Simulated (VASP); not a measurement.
All values below come from revPBE GGA, VASP's PBE PAW potentials (set 64) (plane waves; VASP).

VASP input:

### KPOINTS
```
K-points
0
G
  6 6 6
0 0 0
```

INCAR:
```
SYSTEM = FeS2
PREC = Accurate
ENCUT = 420
EDIFF = 1E-09
NELM = 100
ALGO = Normal
LREAL = .FALSE.
LASPH = .TRUE.
ISMEAR = -1
SIGMA = 0.02
GGA = RE
LMAXMIX = 4
LWAVE = .FALSE.
LCHARG = .FALSE.
ISIF = 3
IBRION = 2
NSW = 50
EDIFFG = -0.005
```

**POSCAR**
```
FeS2
1
    5.4551060000     0.0000000000     0.0000000000
    0.0000000000     5.4551060000     0.0000000000
    0.0000000000     0.0000000000     5.4551060000
Fe S
4 8
Direct
  0.0000000000   0.5000000000   0.5000000000
  0.5000000000   0.5000000000   0.0000000000
  0.5000000000   0.0000000000   0.5000000000
  0.0000000000   0.0000000000   0.0000000000
  0.3853800000   0.1146200000   0.8853800000
  0.6146200000   0.8853800000   0.1146200000
  0.1146200000   0.8853800000   0.3853800000
  0.8853800000   0.1146200000   0.6146200000
  0.8853800000   0.3853800000   0.1146200000
  0.1146200000   0.6146200000   0.8853800000
  0.6146200000   0.6146200000   0.6146200000
  0.3853800000   0.3853800000   0.3853800000
```

POTCAR, in this order: Fe S (PBE.64 set). Program: vasp_std.

Output of the run:

### OUTCAR
```
 ion  position               nearest neighbor table
   1  0.000  0.500  0.500-   7 2.28   8 2.28   9 2.28  10 2.28  11 2.28  12 2.28
   2  0.500  0.500  0.000-   5 2.28   6 2.28   9 2.28  10 2.28  11 2.28  12 2.28
   3  0.500  0.000  0.500-   5 2.28   6 2.28   7 2.28   8 2.28  11 2.28  12 2.28
   4  0.000  0.000  0.000-   5 2.28   6 2.28   7 2.28   8 2.28   9 2.28  10 2.28
   5  0.385  0.115  0.885-   6 2.17   3 2.28   4 2.28   2 2.28
   6  0.615  0.885  0.115-   5 2.17   3 2.28   4 2.28   2 2.28
   7  0.115  0.885  0.385-   8 2.17   3 2.28   4 2.28   1 2.28
   8  0.885  0.115  0.615-   7 2.17   3 2.28   4 2.28   1 2.28
   9  0.885  0.385  0.115-  10 2.17   2 2.28   4 2.28   1 2.28
  10  0.115  0.615  0.885-   9 2.17   2 2.28   4 2.28   1 2.28
  11  0.615  0.615  0.615-  12 2.17   2 2.28   3 2.28   1 2.28
  12  0.385  0.385  0.385-  11 2.17   2 2.28   3 2.28   1 2.28
  LATTYP: Found a simple cubic cell.
 ALAT       =     5.4551060000
 Subroutine PRICEL returns:
 Original cell was already a primitive cell.
 Subroutine GETGRP returns: Found 24 space group operations
The static configuration has the point symmetry S_6 .
 The point group associated with its full space group is T_h .
The dynamic configuration has the point symmetry S_6 .
 Subroutine INISYM returns: Found 24 space group operations
 Subroutine IBZKPT returns following result:
 Found     24 irreducible k-points:

 Following reciprocal coordinates:
            Coordinates               Weight
  0.000000  0.000000  0.000000      1.000000
  0.166667  0.000000  0.000000      6.000000
  0.333333  0.000000  0.000000      6.000000
  0.500000  0.000000  0.000000      3.000000
  0.166667  0.166667  0.000000     12.000000
  0.333333  0.166667  0.000000     12.000000
 -0.166667  0.333333  0.000000     12.000000
  0.500000  0.166667  0.000000      6.000000
 -0.166667  0.500000  0.000000      6.000000
  0.333333  0.333333  0.000000     12.000000
  0.500000  0.333333  0.000000      6.000000
 -0.333333  0.500000  0.000000      6.000000
  0.500000  0.500000  0.000000      3.000000
  0.166667  0.166667  0.166667      8.000000
  0.333333  0.166667  0.166667     24.000000
  0.500000  0.166667  0.166667     12.000000
  0.333333  0.333333  0.166667     24.000000
  0.500000  0.333333  0.166667     12.000000
 -0.333333  0.500000  0.166667     12.000000
  0.500000  0.500000  0.166667      6.000000
  0.333333  0.333333  0.333333      8.000000
  0.500000  0.333333  0.333333     12.000000
  0.500000  0.500000  0.333333      6.000000
  0.500000  0.500000  0.500000      1.000000
   k-points           NKPTS =     24   k-points in BZ     NKDIM =     24   number of bands    NBANDS=     48
   number of dos      NEDOS =    301   number of ions     NIONS =     12
   total plane-waves  NPLWV =  46656
   dimension x,y,z NGX =    36 NGY =   36 NGZ =   36
   dimension x,y,z NGXF=    72 NGYF=   72 NGZF=   72
   ions per type =               4   8
   PREC   = accura    normal or accurate (medium, high low for compatibility)
   ISTART =      0    job   : 0-new  1-cont  2-samecut
   ICHARG =      2    charge: 1-file 2-atom 10-const
   ISPIN  =      1    spin polarized calculation?
   LNONCOLLINEAR =      F non collinear calculations
   LSORBIT =      F    spin-orbit coupling
   INIWAV =      1    electr: 0-lowe 1-rand  2-diag
   ENCUT  =  420.0 eV  30.87 Ry    5.56 a.u.   9.12  9.12  9.12*2*pi/ulx,y,z
   NELM   =    100;   NELMIN=  2; NELMDL= -5     # of ELM steps
   EDIFF  = 0.1E-08   stopping-criterion for ELM
   LREAL  =      F    real-space projection
   NLSPLINE    = F    spline interpolate recip. space projectors
   LMAXMIX     =    4 max onsite mixed and CHGCAR
   VOSKOWN=      0    Vosko Wilk Nusair interpolation
   EDIFFG = -.5E-02   stopping-criterion for IOM
   NSW    =     50    number of steps for IOM
   NBLOCK =      1;   KBLOCK =     50    inner block; outer block
   IBRION =      2    ionic relax: 0-MD 1-quasi-New 2-CG
...
```

OSZICAR:
```
       N       E                     dE             d eps       ncg     rms          rms(c)
DAV:   1     0.722839435737E+03    0.72284E+03   -0.29787E+04  2304   0.147E+03
DAV:   2     0.398574340919E+02   -0.68298E+03   -0.66175E+03  2304   0.400E+02
DAV:   3    -0.657453720791E+02   -0.10560E+03   -0.10025E+03  3440   0.156E+02
DAV:   4    -0.732620732975E+02   -0.75167E+01   -0.74278E+01  3296   0.448E+01
DAV:   5    -0.735062351270E+02   -0.24416E+00   -0.24262E+00  3576   0.855E+00    0.392E+01
DAV:   6    -0.924062559276E+02   -0.18900E+02   -0.25938E+02  3624   0.139E+02    0.529E+01
DAV:   7    -0.660586324044E+02    0.26348E+02   -0.11589E+02  3624   0.144E+02    0.153E+01
DAV:   8    -0.679684282258E+02   -0.19098E+01   -0.22549E+01  3256   0.196E+01    0.936E+00
DAV:   9    -0.674147969809E+02    0.55363E+00   -0.21724E+00  3552   0.135E+01    0.323E+00
DAV:  10    -0.673865976515E+02    0.28199E-01   -0.40590E-01  3744   0.338E+00    0.936E-01
DAV:  11    -0.673868477767E+02   -0.25013E-03   -0.20711E-02  3064   0.111E+00    0.354E-01
DAV:  12    -0.673867256146E+02    0.12216E-03   -0.21885E-03  3504   0.297E-01    0.203E-01
DAV:  13    -0.673864681567E+02    0.25746E-03   -0.99421E-04  3696   0.214E-01    0.499E-02
DAV:  14    -0.673864686621E+02   -0.50544E-06   -0.85606E-05  2912   0.614E-02    0.226E-02
DAV:  15    -0.673864728232E+02   -0.41611E-05   -0.66306E-06  3216   0.156E-02    0.156E-02
DAV:  16    -0.673864723452E+02    0.47798E-06   -0.14259E-06  3832   0.948E-03    0.498E-03
DAV:  17    -0.673864718474E+02    0.49786E-06   -0.65817E-07  3736   0.480E-03    0.114E-03
DAV:  18    -0.673864719517E+02   -0.10433E-06   -0.40580E-08  3208   0.177E-03    0.507E-04
DAV:  19    -0.673864719534E+02   -0.17262E-08   -0.17355E-09  1800   0.330E-04    0.217E-04
DAV:  20    -0.673864719323E+02    0.21122E-07   -0.14034E-09  1672   0.214E-04    0.182E-04
DAV:  21    -0.673864719331E+02   -0.79763E-09   -0.43597E-10  1624   0.195E-04
   1 F= -.67386472E+02 E0= -.67386472E+02  d E =-.673865E+02
       N       E                     dE             d eps       ncg     rms          rms(c)
DAV:   1    -0.675700347105E+02   -0.18356E+00   -0.51299E+00  2912   0.174E+01    0.405E+00
DAV:   2    -0.677572575630E+02   -0.18722E+00   -0.36692E+00  3512   0.189E+01    0.498E+00
DAV:   3    -0.674178691934E+02    0.33939E+00   -0.19774E+00  3736   0.149E+01    0.129E+00
DAV:   4    -0.674080372170E+02    0.98320E-02   -0.15642E-01  3240   0.211E+00    0.612E-01
DAV:   5    -0.674058748370E+02    0.21624E-02   -0.82102E-03  3520   0.814E-01    0.275E-01
DAV:   6    -0.674056312664E+02    0.24357E-03   -0.87250E-04  3160   0.173E-01    0.192E-01
DAV:   7    -0.674056404527E+02   -0.91863E-05   -0.75597E-05  3640   0.463E-02    0.685E-02
DAV:   8    -0.674056387301E+02    0.17226E-05   -0.80478E-05  3864   0.719E-02    0.170E-02
DAV:   9    -0.674056359032E+02    0.28269E-05   -0.64549E-06  3568   0.198E-02    0.808E-03
DAV:  10    -0.674056353877E+02    0.51548E-06   -0.13727E-06  3312   0.513E-03    0.357E-03
DAV:  11    -0.674056355541E+02   -0.16643E-06   -0.20780E-07  3536   0.331E-03    0.661E-04
DAV:  12    -0.674056355605E+02   -0.63792E-08   -0.26318E-08  3480   0.111E-03    0.536E-04
DAV:  13    -0.674056355600E+02    0.56843E-09   -0.25035E-09  1848   0.398E-04
   2 F= -.67405636E+02 E0= -.67405636E+02  d E =-.191636E-01
       N       E                     dE             d eps       ncg     rms          rms(c)
DAV:   1    -0.674120164688E+02   -0.63809E-02   -0.16583E-01  2920   0.316E+00    0.722E-01
DAV:   2    -0.674186373833E+02   -0.66209E-02   -0.12319E-01  3584   0.351E+00    0.911E-01
DAV:   3    -0.674070838161E+02    0.11554E-01   -0.66796E-02  3712   0.257E+00    0.237E-01
DAV:   4    -0.674067312130E+02    0.35260E-03   -0.43376E-03  3392   0.365E-01    0.102E-01
DAV:   5    -0.674066533569E+02    0.77856E-04   -0.24067E-04  3456   0.142E-01    0.418E-02
DAV:   6    -0.674066335170E+02    0.19840E-04   -0.31146E-05  2864   0.291E-02    0.328E-02
DAV:   7    -0.674066330316E+02    0.48548E-06   -0.29163E-06  3312   0.125E-02    0.144E-02
DAV:   8    -0.674066297332E+02    0.32984E-05   -0.47128E-06  4008   0.184E-02    0.255E-03
DAV:   9    -0.674066299548E+02   -0.22164E-06   -0.31055E-07  3424   0.461E-03    0.137E-03
DAV:  10    -0.674066300511E+02   -0.96312E-07   -0.27198E-08  3512   0.721E-04    0.385E-04
DAV:  11    -0.674066300548E+02   -0.36953E-08   -0.25663E-09  1864   0.523E-04    0.339E-04
DAV:  12    -0.674066300617E+02   -0.68485E-08   -0.48804E-10  1608   0.232E-04    0.196E-04
DAV:  13    -0.674066300673E+02   -0.56307E-08   -0.39786E-10  1608   0.116E-04    0.196E-05
DAV:  14    -0.674066300668E+02    0.55661E-09   -0.15015E-10  1552   0.107E-04
   3 F= -.67406630E+02 E0= -.67406630E+02  d E =-.201581E-01
       N       E                     dE             d eps       ncg     rms          rms(c)
DAV:   1    -0.674093045634E+02   -0.26745E-02   -0.55209E-01  2896   0.397E+00    0.824E-01
DAV:   2    -0.674190378704E+02   -0.97333E-02   -0.13716E-01  3624   0.308E+00    0.876E-01
DAV:   3    -0.674110852969E+02    0.79526E-02   -0.55919E-02  3624   0.240E+00    0.472E-01
DAV:   4    -0.674107163167E+02    0.36898E-03   -0.27335E-03  3368   0.398E-01    0.326E-01
DAV:   5    -0.674105430618E+02    0.17325E-03   -0.13048E-03  3712   0.294E-01    0.919E-02
DAV:   6    -0.674104914603E+02    0.51602E-04   -0.32192E-04  3568   0.144E-01    0.475E-02
DAV:   7    -0.674104896298E+02    0.18305E-05   -0.28647E-05  3440   0.271E-02    0.358E-02
DAV:   8    -0.674104866868E+02    0.29431E-05   -0.15922E-05  2968   0.175E-02    0.751E-03
DAV:   9    -0.674104860798E+02    0.60699E-06   -0.62420E-06  3480   0.179E-02    0.518E-03
DAV:  10    -0.674104860923E+02   -0.12533E-07   -0.34926E-07  3072   0.358E-03    0.694E-03
DAV:  11    -0.674104860244E+02    0.67934E-07   -0.12746E-07  3000   0.139E-03    0.782E-03
DAV:  12    -0.674104859014E+02    0.12299E-06   -0.83896E-08  3472   0.133E-03    0.538E-03
DAV:  13    -0.674104859202E+02   -0.18813E-07   -0.73378E-09  2440   0.649E-04    0.413E-03
DAV:  14    -0.674104859524E+02   -0.32247E-07   -0.22540E-08  2960   0.596E-04    0.234E-03
DAV:  15    -0.674104860055E+02   -0.53083E-07   -0.30577E-08  3424   0.754E-04    0.114E-03
DAV:  16    -0.674104860216E+02   -0.16106E-07   -0.32638E-09  2008   0.349E-04    0.997E-04
DAV:  17    -0.674104860333E+02   -0.11664E-07   -0.65424E-10  1512   0.161E-04    0.674E-04
DAV:  18    -0.674104860500E+02   -0.16716E-07   -0.16606E-09  1520   0.188E-04    0.294E-04
DAV:  19    -0.674104860553E+02   -0.53151E-08   -0.86040E-10  1480   0.214E-04    0.164E-04
DAV:  20    -0.674104860571E+02   -0.17508E-08   -0.61861E-10  1440   0.180E-04    0.718E-05
DAV:  21    -0.674104860570E+02    0.48203E-10   -0.34566E-10  1424   0.138E-04
   4 F= -.67410486E+02 E0= -.67410486E+02  d E =-.385599E-02
       N       E                     dE             d eps       ncg     rms          rms(c)
DAV:   1    -0.674104841086E+02    0.19485E-05   -0.11464E-03  2952   0.181E-01    0.377E-02
DAV:   2    -0.674105044106E+02   -0.20302E-04   -0.27833E-04  3592   0.139E-01    0.390E-02
DAV:   3    -0.674104877499E+02    0.16661E-04   -0.11403E-04  3640   0.109E-01    0.205E-02
DAV:   4    -0.674104869487E+02    0.80126E-06   -0.58871E-06  3336   0.185E-02    0.134E-02
DAV:   5    -0.674104870632E+02   -0.11450E-06   -0.24634E-06  3696   0.128E-02    0.353E-03
DAV:   6    -0.674104870775E+02   -0.14319E-07   -0.57519E-07  3544   0.627E-03    0.191E-03
DAV:   7    -0.674104870966E+02   -0.19155E-07   -0.45623E-08  3112   0.108E-03    0.149E-03
DAV:   8    -0.674104871992E+02   -0.10259E-06   -0.27277E-08  2832   0.695E-04    0.341E-04
DAV:   9    -0.674104871983E+02    0.97589E-09   -0.98456E-09  2984   0.755E-04
   5 F= -.67410487E+02 E0= -.67410487E+02  d E =-.385713E-02
```

OUTCAR:
```
------------------------ aborting loop because EDIFF is reached ----------------------------------------
  FORCE on cell =-STRESS in cart. coord.  units (eV):
  Direction    XX          YY          ZZ          XY          YZ          ZX
  --------------------------------------------------------------------------------------
  Total       -0.0014041     -0.0014041     -0.0014041      0.0000000      0.0000000      0.0000000
  in kB       -0.0140291     -0.0140291     -0.0140291      0.0000000      0.0000000      0.0000000
  external PRESSURE =      -0.0140291 kB  Pullay stress =       0.0000000 kB
  volume of cell :      160.35
      direct lattice vectors                 reciprocal lattice vectors
     5.432839432 -0.000000000 -0.000000000     0.184065812  0.000000000  0.000000000
    -0.000000000  5.432839432 -0.000000000     0.000000000  0.184065812  0.000000000
    -0.000000000 -0.000000000  5.432839432     0.000000000  0.000000000  0.184065812
  FREE ENERGIE OF THE ION-ELECTRON SYSTEM (eV)
  ---------------------------------------------------
  free  energy   TOTEN  =       -67.4104871983 eV

  energy  without entropy=      -67.4104871206  energy(sigma->0) =      -67.41048716

 reached required accuracy - stopping structural energy minimisation
```
(Selected blocks of OUTCAR.)

CONTCAR:
```
FeS2
   1.00000000000000
     5.4328394320273956   -0.0000000000000000   -0.0000000000000000
    -0.0000000000000000    5.4328394320273956   -0.0000000000000000
    -0.0000000000000000   -0.0000000000000000    5.4328394320273956
  Fe              S
     4     8
Direct
     0.0000000000000000    0.5000000000000000    0.5000000000000000
     0.5000000000000000    0.5000000000000000    0.0000000000000000
     0.5000000000000000    0.0000000000000000    0.5000000000000000
     0.0000000000000000    0.0000000000000000    0.0000000000000000
     0.3837016621716832    0.1162983378283168    0.8837016621716832
     0.6162983378283168    0.8837016621716832    0.1162983378283168
     0.1162983378283168    0.8837016621716832    0.3837016621716832
     0.8837016621716832    0.1162983378283168    0.6162983378283168
     0.8837016621716832    0.3837016621716832    0.1162983378283168
     0.1162983378283168    0.6162983378283168    0.8837016621716832
     0.6162983378283168    0.6162983378283168    0.6162983378283168
     0.3837016621716832    0.3837016621716832    0.3837016621716832
```

**OUTCAR**
```
 val. band max:        7.7712122589   @ k =   0.1667   0.1667   0.1667

 cond. band min:       8.2998523014   @ k =   0.0000   0.0000   0.0000


 Fermi energy:         8.0767258698

 k-point     1 :       0.0000    0.0000    0.0000
  band No.  band energies     occupation
      1      -8.9330      2.00000
      2      -6.7981      2.00000
      3      -6.7981      2.00000
      4      -6.7981      2.00000
      5      -4.5286      2.00000
      6      -4.5286      2.00000
      7      -4.5286      2.00000
      8      -3.1050      2.00000
      9       1.2877      2.00000
     10       1.2877      2.00000
     11       1.2877      2.00000
     12       2.0448      2.00000
     13       2.0448      2.00000
     14       2.0448      2.00000
     15       2.8870      2.00000
     16       2.8870      2.00000
     17       2.9416      2.00000
     18       2.9416      2.00000
     19       2.9416      2.00000
     20       3.2014      2.00000
     21       4.0837      2.00000
     22       4.0837      2.00000
     23       4.0838      2.00000
     24       4.4291      2.00000
     25       4.4292      2.00000
     26       5.3558      2.00000
     27       5.3558      2.00000
     28       5.3558      2.00000
     29       6.7904      2.00000
     30       6.7904      2.00000
     31       6.7904      2.00000
     32       7.3031      2.00000
     33       7.3031      2.00000
     34       7.4565      2.00000
     35       7.4565      2.00000
     36       7.4565      2.00000
     37       7.4945      2.00000
     38       7.4945      2.00000
     39       7.4946      2.00000
     40       7.7306      2.00000
     41       8.2999      0.00003
     42       9.2720      0.00000
     43       9.2720      0.00000
     44       9.2721      0.00000
     45      10.8067      0.00000
     46      10.8067      0.00000
     47      10.8067      0.00000
     48      11.0450      0.00000

 k-point     2 :       0.1667    0.0000    0.0000
  band No.  band energies     occupation
...
```

The structure comes from a computed database's FeS2 entry; how it stands against other phases isn't given here. This run relaxes it. Symmetry was kept, so distortions that lower it aren't found. The run is one of a series of settings (EDIFF = 1E-09, EDIFFG = -0.005, ENCUT = 420, IBRION = 2, ISIF = 3, NSW = 50, KPOINTS 6×6×6 Γ-centred mesh against the base run), some of them coarse on purpose. The run is not spin-polarised, so no magnetic state was tried.
